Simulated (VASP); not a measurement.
# TePd (F-43m) in VASP: single point with LDA

Aim: the single point of TePd with LDA.

Program: VASP 6.6.1. These are calculated values, not measurements. Logs are shortened: lines on timing, memory, paths and dates and some standing lists are left out, and cuts for length are marked.

## 1. The structure

The structure is cubic, space group F-43m (No. 216). The conventional cell has a = 6.051 Å, b = 6.051 Å, c = 6.051 Å, α = 90.00°, β = 90.00°, γ = 90.00°. Pd (site symmetry -43m) has 4 Te at 2.62 Å as nearest neighbours. Te (site symmetry -43m) has 4 Pd at 2.62 Å as nearest neighbours.

Measurements of this composition are mostly on another form, of space group No. 194.

## 2. Single point, LDA

Input file INCAR:

```
SYSTEM = TePd
PREC = Accurate
ENCUT = 520
EDIFF = 1E-6
ISMEAR = -1
SIGMA = 0.08
LREAL = .False.
LASPH = .True.
NELM = 100
ALGO = Normal
ISIF = 2
LWAVE = .False.
LCHARG = .True.
GGA = CA
LELF = .True.
LVHAR = .True.
NBANDS = 15
```

Input file KPOINTS:

```
regular mesh
0
Gamma
  11 11 11
  0 0 0
```

Input file POSCAR:

```
TePd
1.0
    0.0000000000      3.0253959600      3.0253959600
    3.0253959600      0.0000000000      3.0253959600
    3.0253959600      3.0253959600      0.0000000000
Pd Te
1 1
Direct
    0.0000000000      0.0000000000      0.0000000000
    0.2500000000      0.2500000000      0.2500000000
```

Potentials or basis: VASP PAW LDA potentials, release 64 (Pd, Te).

On the command line:

```sh
$ cat potpaw_LDA.64/Pd/POTCAR potpaw_LDA.64/Te/POTCAR > POTCAR
$ mpirun -np 1 vasp_std > vasp.out
```

OUTCAR:

```text
SYSTEM = TePd
   PREC = Accurate
   ENCUT = 520
   EDIFF = 1E-6
   ISMEAR = -1
   LREAL = .False.
   LASPH = .True.
   NELM = 100
   ISIF = 2
   GGA = CA

 ion  position               nearest neighbor table
   1  0.000  0.000  0.000-   2 2.62   2 2.62   2 2.62   2 2.62
   2  0.250  0.250  0.250-   1 2.62   1 2.62   1 2.62   1 2.62

  LATTYP: Found a face centered cubic cell.
 ALAT       =     6.0507919200

  Lattice vectors:

 A1 = (   0.0000000000,   3.0253959600,   3.0253959600)
 A2 = (   3.0253959600,   0.0000000000,   3.0253959600)
 A3 = (   3.0253959600,   3.0253959600,   0.0000000000)

Analysis of symmetry for initial positions (statically):
=====================================================================
 Subroutine PRICEL returns:
 Original cell was already a primitive cell.

 Routine SETGRP: Setting up the symmetry group for a
 face centered cubic supercell.

 Subroutine GETGRP returns: Found 24 space group operations
 (whereof 24 operations were pure point group operations)
 out of a pool of 48 trial point group operations.

The static configuration has the point symmetry T_d .

Analysis of symmetry for dynamics (positions and initial velocities):
=====================================================================
 Subroutine PRICEL returns:
 Original cell was already a primitive cell.

 Routine SETGRP: Setting up the symmetry group for a
 face centered cubic supercell.

 Subroutine GETGRP returns: Found 24 space group operations
 (whereof 24 operations were pure point group operations)
 out of a pool of 48 trial point group operations.

The dynamic configuration has the point symmetry T_d .

 Subroutine INISYM returns: Found 24 space group operations
 (whereof 24 operations are pure point group operations),
 and found     1 'primitive' translations

----------------------------------------------------------------------------------------

                                     Primitive cell

  volume of cell :      55.3830

  direct lattice vectors                    reciprocal lattice vectors
     0.000000000  3.025395960  3.025395960    -0.165267623  0.165267623  0.165267623
     3.025395960  0.000000000  3.025395960     0.165267623 -0.165267623  0.165267623
     3.025395960  3.025395960  0.000000000     0.165267623  0.165267623 -0.165267623

  length of vectors
     4.278555998  4.278555998  4.278555998     0.286251920  0.286251920  0.286251920

  position of ions in fractional coordinates (direct lattice)
     0.000000000  0.000000000  0.000000000
     0.250000000  0.250000000  0.250000000

  ion indices of the primitive-cell ions
   primitive index   ion index
                 1           1
                 2           2

----------------------------------------------------------------------------------------

 KPOINTS: regular mesh

Automatic generation of k-mesh.
 Grid dimensions read from file:
 generate k-points for:   11   11   11

 Generating k-lattice:

  Cartesian coordinates                     Fractional coordinates (reciprocal lattice)
    -0.015024329  0.015024329  0.015024329     0.090909091  0.000000000  0.000000000
     0.015024329 -0.015024329  0.015024329     0.000000000  0.090909091  0.000000000
     0.015024329  0.015024329 -0.015024329     0.000000000  0.000000000  0.090909091

  Length of vectors
     0.026022902  0.026022902  0.026022902

  Shift w.r.t. Gamma in fractional coordinates (k-lattice)
     0.000000000  0.000000000  0.000000000

 Subroutine IBZKPT returns following result:
 ===========================================

 Found     56 irreducible k-points:

 Following reciprocal coordinates:
            Coordinates               Weight
  0.000000  0.000000  0.000000      1.000000
  0.090909  0.000000  0.000000      8.000000
  0.181818  0.000000  0.000000      8.000000
  0.272727  0.000000  0.000000      8.000000
  0.363636  0.000000  0.000000      8.000000
  0.454545  0.000000  0.000000      8.000000
[... 16 lines left out ...]
 -0.272727  0.181818  0.000000     24.000000
 -0.181818  0.181818  0.000000     12.000000
 [... further k-points ...]
   k-points           NKPTS =     56   k-points in BZ     NKDIM =     56   number of bands    NBANDS=     15
   number of dos      NEDOS =    301   number of ions     NIONS =      2
   total plane-waves  NPLWV =  32768
   dimension x,y,z NGX =    32 NGY =   32 NGZ =   32
   dimension x,y,z NGXF=    64 NGYF=   64 NGZF=   64
   ions per type =               1   1
   NGX,Y,Z   is equivalent  to a cutoff of  12.43, 12.43, 12.43 a.u.
   NGXF,Y,Z  is equivalent  to a cutoff of  24.87, 24.87, 24.87 a.u.
 SYSTEM =  TePd
   PREC   = accura    normal or accurate (medium, high low for compatibility)
   ISTART =      0    job   : 0-new  1-cont  2-samecut
   ICHARG =      2    charge: 1-file 2-atom 10-const
   ISPIN  =      1    spin polarized calculation?
   LNONCOLLINEAR =      F non collinear calculations
   LSORBIT =      F    spin-orbit coupling
   LASPH  =      T    aspherical Exc in radial PAW
   ENCUT  =  520.0 eV  38.22 Ry    6.18 a.u.   7.96  7.96  7.96*2*pi/ulx,y,z
   NELM   =    100;   NELMIN=  2; NELMDL= -5     # of ELM steps
   EDIFF  = 0.1E-05   stopping-criterion for ELM
   LREAL  =      F    real-space projection
   EDIFFG = 0.1E-04   stopping-criterion for IOM
   NSW    =      0    number of steps for IOM
   IBRION =     -1    ionic relax: 0-MD 1-quasi-New 2-CG
   NFREE  =      0    steps in history (QN), initial steepest desc. (CG)
   ISIF   =      2    stress and relaxation
   ISYM   =      2    0-nonsym 1-usesym 2-fastsym
   POTIM  = 0.5000    time-step for ionic-motion
   TEBEG  =    0.0;   TEEND  =   0.0 temperature during run
   PSTRESS=    0.0 pullay stress
   NELECT =      16.0000    total number of electrons
   NUPDOWN=      -1.0000    fix difference up-down
   EMIN   =  10.00;   EMAX   =-10.00  energy-range for DOS
   EFERMI =   0.00;   METHOD = LEGACY
   ISMEAR =    -1;   SIGMA  =   0.08  broadening in eV -4-tet -1-fermi 0-gaus
   EFERMI_NEDOS =   21; number of points for ismear=-14 and -15
   IALGO  =     38    algorithm
   IMIX   =      4    mixing-type and parameters
     AMIX     =   0.40;   BMIX     =  1.00
     AMIX_MAG =   1.60;   BMIX_MAG =  1.00
  volume/ion in A,a.u.               =      27.69       186.87
  Fermi-wavevector in a.u.,A,eV,Ry     =   1.082238  2.045132 15.935662  1.171238
  Thomas-Fermi vector in A             =   2.218274
   LORBIT       =      0    0 simple, 1 ext, 2 COOP (PROOUT), +10 PAW based schemes
   GGA     = CA    functional components
   LHFCALC =     F    Hartree Fock is set to
   AEXX    =    0.0000 exact exchange contribution
   IVDW    =     0    specifies the selected vdW correction
   LEPSILON=     F    determine dielectric tensor
   LRPA    =     F    only Hartree local field effects (RPA)
 non-spin polarized calculation
  energy-cutoff  :      520.00
  volume of cell :       55.38
 maximum number of plane-waves:      1505
   NGX = 15   NGY = 15   NGZ = 15

 number of electron      15.9999999 magnetization

 Free energy of the ion-electron system (eV)
  ---------------------------------------------------
  ext. energy  EPLUGINS =         0.00000000
  ---------------------------------------------------
  free energy    TOTEN  =       -10.45505747 eV

  energy without entropy =      -10.41701104  energy(sigma->0) =      -10.43603425

 E-fermi :   5.2780     XC(G=0):  -9.8760

 val. band max:        5.2715199871   @ k =   0.4545   0.1818   0.0000
 cond. band min:       5.3139005025   @ k =  -0.3636   0.2727   0.0909
 fundamental gap:      0.0423805154
 Fermi energy:         5.2779972194

 k-point     1 :       0.0000    0.0000    0.0000
  band No.  band energies     occupation
      1      -6.7933      2.00000
      2       1.0131      2.00000
      3       1.0131      2.00000
      4       1.0131      2.00000
      5       2.6849      2.00000
      6       2.6849      2.00000
      7       7.4350      0.00000
      8       7.4350      0.00000
      9       7.4350      0.00000
     10       7.9703      0.00000
     11      11.3488      0.00000
     12      11.3488      0.00000
     13      11.3488      0.00000
     14      14.7774      0.00000
     15      16.4924      0.00000

 k-point     2 :       0.0909    0.0000    0.0000
  band No.  band energies     occupation
      1      -6.7431      2.00000
      2       0.9690      2.00000
      3       1.0363      2.00000
      4       1.0363      2.00000
      5       2.6773      2.00000
      6       2.6773      2.00000
      7       6.6514      0.00000
      8       7.3059      0.00000
      9       7.3059      0.00000
     10       8.5347      0.00000
     11      11.3108      0.00000
     12      11.5044      0.00000
     13      11.5044      0.00000
     14      15.1757      0.00000
     15      15.6978      0.00000

 k-point     3 :       0.1818    0.0000    0.0000
  band No.  band energies     occupation
      1      -6.6035      2.00000
      2       0.8632      2.00000
      3       1.0967      2.00000
      4       1.0967      2.00000
      5       2.6645      2.00000
      6       2.6645      2.00000
      7       5.5334      0.07890
      8       6.9877      0.00000
      9       6.9877      0.00000
     10       8.9847      0.00000
     11      11.5432      0.00000
     12      11.8381      0.00000
     13      11.8381      0.00000
     14      15.1724      0.00000
     15      15.2485      0.00000
[... 343 lines left out ...]
 k-point    23 :      -0.2727    0.1818    0.0000
  band No.  band energies     occupation
      1      -6.1667      2.00000
      2       0.7987      2.00000
      3       1.1667      2.00000
      4       1.2893      2.00000
      5       2.5987      2.00000
      6       2.7494      2.00000
      7       3.8696      2.00000
      8       4.8616      1.98909
      9       6.3092      0.00001
     10      10.2312      0.00000
     11      11.5667      0.00000
     12      12.4989      0.00000
     13      12.5934      0.00000
     14      14.8611      0.00000
     15      16.6323      0.00000

 k-point    24 :      -0.1818    0.1818    0.0000
  band No.  band energies     occupation
      1      -6.3438      2.00000
      2       0.7678      2.00000
      3       1.1717      2.00000
      4       1.2065      2.00000
      5       2.5888      2.00000
      6       2.7359      2.00000
      7       4.6572      1.99915
      8       5.2529      1.15541
      9       6.7326      0.00000
     10      10.0975      0.00000
     11      11.5420      0.00000
     12      11.9801      0.00000
     13      12.1904      0.00000
     14      14.4876      0.00000
     15      16.5622      0.00000

 [... further k-points ...]

------------------------ aborting loop because EDIFF is reached ----------------------------------------

  FORCE on cell =-STRESS in cart. coord.  units (eV):
  Direction    XX          YY          ZZ          XY          YZ          ZX
  --------------------------------------------------------------------------------------
  -------------------------------------------------------------------------------------
  Total       -1.9495546     -1.9495546     -1.9495546      0.0000000      0.0000000      0.0000000
  in kB      -56.3987310    -56.3987310    -56.3987310      0.0000000      0.0000000      0.0000000
  external PRESSURE =     -56.3987310 kB  Pullay stress =       0.0000000 kB

 VOLUME and BASIS-vectors are now :
 -----------------------------------------------------------------------------
  energy-cutoff  :      520.00
  volume of cell :       55.38
      direct lattice vectors                 reciprocal lattice vectors
     0.000000000  3.025395960  3.025395960    -0.165267623  0.165267623  0.165267623
     3.025395960  0.000000000  3.025395960     0.165267623 -0.165267623  0.165267623
     3.025395960  3.025395960  0.000000000     0.165267623  0.165267623 -0.165267623

 POSITION                                       TOTAL-FORCE (eV/Angst)
 -----------------------------------------------------------------------------------
      0.00000      0.00000      0.00000         0.000000      0.000000      0.000000
      1.51270      1.51270      1.51270        -0.000000     -0.000000     -0.000000
 -----------------------------------------------------------------------------------
    total drift:                               -0.000000     -0.000000     -0.000000

  FREE ENERGIE OF THE ION-ELECTRON SYSTEM (eV)
  ---------------------------------------------------
  free  energy   TOTEN  =       -10.4550574666 eV

  energy  without entropy=      -10.4170110354  energy(sigma->0) =      -10.43603425
```

Run time: 12 s. Hardware: 1 thread of Intel Xeon 6975P-C (Granite Rapids), shared host; peak memory 0.18 GiB.

Results:

```yaml
Free_energy: -10.4551 eV
Pressure: -5.6 GPa
Band_gap_on_the_k_mesh: none (metal or under the smearing width)
```
